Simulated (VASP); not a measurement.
Bulk ZnSe (zinc blende) in a (001)-oriented film cell without vacuum, strained along one in-plane axis, a face diagonal of the cubic cell. The other in-plane axis is held at its unstrained length; the normal axis and ions are relaxed with LDA. Gaps from LDA in VASP (PAW), over mesh and path in the film cell's folded zone.

| strain (%) | gap (eV) |
|---|---|
| -1 | 1.242 |
| +1 | 1.224 |

### Question
Take the line through the two rows and predict the gap at -2 %.

### Answer
The slope is -0.009 eV per cent, which gives 1.233 + (-0.009)(-2) = 1.25 eV. The run gave 1.20 eV, -0.06 eV from the line, so the dependence isn't linear over this range. The valence-band top is degenerate in the unstrained cubic crystal, and strain of either sign splits it and pushes one band up. The gap therefore has a kink at zero strain, which a line through one row on each side misses.

The compound is ZnSe in the zinc blende structure.
